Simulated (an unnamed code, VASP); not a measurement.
## BPF2 in VASP and in the unnamed code

```
B P F
1.0
     3.11903    0.00000    0.00000
    -1.55951    2.70116    0.00000
     0.00000    0.00000   32.00000
B P F
1 1 2
Cartesian
  0.0000 1.8008 16.3183
  1.5595 0.9004 15.6817
  0.0000 1.8008 17.7283
  1.5595 0.9004 14.0417
```

The cell was built by a generator and needn't be a form met in nature.

Alike in both runs: task single point; functional PBE; dispersion D3(BJ); k mesh 6 × 6 × 1; occupations gaussian, width 0.1 eV; no spin polarisation.

|  | VASP | unnamed code |
| --- | --- | --- |
| version | VASP 6.6.1 | unnamed code |
| potentials or method | VASP PAW PBE potentials, release 64 (B, P, F) | scalar-relativistic, plane waves, PAW |
| plane-wave cutoff (eV) | 520 | 420 |
| valence electrons in the cell | 22 | 22 |

VASP gave:

| Quantity | Value |
| --- | --- |
| gap on the k mesh at the Fermi level (eV) | 0.57 |
| least direct gap on the mesh (eV) | 0.57 |
| rms of the force components (eV/Å) | 0.461 |

Question: Estimate the unnamed code's values.

Answer: gap on the k mesh at the Fermi level (eV): 0.59; least direct gap on the mesh (eV): 0.59; rms of the force components (eV/Å): 0.527.

Atom by atom the forces differ by 0.094 eV/Å (rms over components). The functional is the same, so the differences come from potentials, cutoffs and numerics.

A hybrid or GW would open this gap; PBE tends to underestimate it.
